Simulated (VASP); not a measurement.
Calculation: PBE GGA, VASP's PBE PAW potentials (set 64) (plane waves; VASP 6.6.1).

VASP ran on this input.

INCAR:
```
SYSTEM = Al2In6As8
PREC = Accurate; ENCUT = 400; LREAL = Auto
LASPH = .True.
EDIFF = 1E-6; NELM = 100; ALGO = Normal
LMAXMIX = 4
ISMEAR = 0; SIGMA = 0.05
GGA = PE
LWAVE = .True.; LCHARG = .False.
```

### POSCAR
```
Al2In6As8
1
    0.0000000000     6.0649681953     6.0649681953
    6.0649681953     0.0000000000     6.0649681953
    6.0649681953     6.0649681953     0.0000000000
Al As In
2 8 6
Direct
  0.0000000000   0.0000000000   0.0000000000
  0.5000000000   0.5000000000   0.5000000000
  0.1194578742   0.1194578742   0.1194578742
  0.1194578742   0.1194578742   0.6416263774
  0.1194578742   0.6416263774   0.1194578742
  0.1416263774   0.6194578742   0.6194578742
  0.6416263774   0.1194578742   0.1194578742
  0.6194578742   0.1416263774   0.6194578742
  0.6194578742   0.6194578742   0.1416263774
  0.6194578742   0.6194578742   0.6194578742
  0.0000000000   0.0000000000   0.5000000000
  0.0000000000   0.5000000000   0.0000000000
  0.0000000000   0.5000000000   0.5000000000
  0.5000000000   0.0000000000   0.0000000000
  0.5000000000   0.0000000000   0.5000000000
  0.5000000000   0.5000000000   0.0000000000
```

File KPOINTS:
```
Automatic mesh
0
Gamma
4 4 4
0 0 0
```

POTCAR, in this order: Al As In_d (PBE.64 set). Program: vasp_std.

What VASP printed:

### OSZICAR
```
       N       E                     dE             d eps       ncg     rms          rms(c)
DAV:   1     0.106185831057E+04    0.10619E+04   -0.45320E+04  1184   0.144E+03
DAV:   2     0.969684438521E+02   -0.96489E+03   -0.93884E+03  1192   0.392E+02
DAV:   3    -0.569197821995E+02   -0.15389E+03   -0.14908E+03  1402   0.178E+02
DAV:   4    -0.665563671116E+02   -0.96366E+01   -0.95432E+01  1408   0.443E+01
DAV:   5    -0.669619941218E+02   -0.40563E+00   -0.40495E+00  1640   0.869E+00    0.121E+01
DAV:   6    -0.650341602530E+02    0.19278E+01   -0.40065E+00  1536   0.147E+01    0.652E+00
DAV:   7    -0.648983143855E+02    0.13585E+00   -0.20715E+00  1776   0.488E+00    0.192E+00
DAV:   8    -0.648929158700E+02    0.53985E-02   -0.23405E-01  1582   0.322E+00    0.120E+00
DAV:   9    -0.648984333334E+02   -0.55175E-02   -0.34978E-02  1576   0.159E+00    0.417E-01
DAV:  10    -0.648991014534E+02   -0.66812E-03   -0.12325E-02  1682   0.865E-01    0.149E-01
DAV:  11    -0.648995039571E+02   -0.40250E-03   -0.14674E-03  1360   0.160E-01    0.759E-02
DAV:  12    -0.648995751667E+02   -0.71210E-04   -0.18908E-04  1684   0.455E-02    0.232E-02
DAV:  13    -0.648995770147E+02   -0.18479E-05   -0.30131E-05  1480   0.318E-02    0.158E-02
DAV:  14    -0.648995764337E+02    0.58103E-06   -0.48311E-06  1248   0.103E-02
   1 F= -.64899576E+02 E0= -.64898921E+02  d E =-.131019E-02
```

File OUTCAR:
```
------------------------ aborting loop because EDIFF is reached ----------------------------------------
  FORCE on cell =-STRESS in cart. coord.  units (eV):
  Direction    XX          YY          ZZ          XY          YZ          ZX
  --------------------------------------------------------------------------------------
  Total        0.1721581      0.1721581      0.1721581     -0.0000000     -0.0000000     -0.0000000
  in kB        0.6181907      0.6181907      0.6181907     -0.0000000     -0.0000000     -0.0000000
  external PRESSURE =       0.6181907 kB  Pullay stress =       0.0000000 kB
  volume of cell :      446.19
      direct lattice vectors                 reciprocal lattice vectors
     0.000000000  6.064968195  6.064968195    -0.082440663  0.082440663  0.082440663
     6.064968195  0.000000000  6.064968195     0.082440663 -0.082440663  0.082440663
     6.064968195  6.064968195  0.000000000     0.082440663  0.082440663 -0.082440663
 POSITION                                       TOTAL-FORCE (eV/Angst)
 -----------------------------------------------------------------------------------
      0.00000      0.00000      0.00000         0.000000     -0.000000      0.000000
      6.06497      6.06497      6.06497         0.000000     -0.000000      0.000000
      1.44902      1.44902      1.44902        -0.001687     -0.001687     -0.001687
      4.61595      4.61595      1.44902         0.001687      0.001687     -0.001687
      4.61595      1.44902      4.61595         0.001687     -0.001687      0.001687
      7.51398      4.61595      4.61595        -0.001687      0.001687      0.001687
      1.44902      4.61595      4.61595        -0.001687      0.001687      0.001687
      4.61595      7.51398      4.61595         0.001687     -0.001687      0.001687
      4.61595      4.61595      7.51398         0.001687      0.001687     -0.001687
      7.51398      7.51398      7.51398        -0.001687     -0.001687     -0.001687
      3.03248      3.03248      0.00000        -0.000000     -0.000000      0.000000
      3.03248      0.00000      3.03248        -0.000000     -0.000000     -0.000000
      6.06497      3.03248      3.03248         0.000000     -0.000000     -0.000000
      0.00000      3.03248      3.03248         0.000000     -0.000000     -0.000000
      3.03248      6.06497      3.03248        -0.000000     -0.000000     -0.000000
      3.03248      3.03248      6.06497        -0.000000     -0.000000     -0.000000
 -----------------------------------------------------------------------------------
    total drift:                                0.000004      0.000004      0.000004
  FREE ENERGIE OF THE ION-ELECTRON SYSTEM (eV)
  ---------------------------------------------------
  free  energy   TOTEN  =       -64.8995764337 eV

  energy  without entropy=      -64.8982662417  energy(sigma->0) =      -64.89892134
```
(Selected blocks of OUTCAR.)
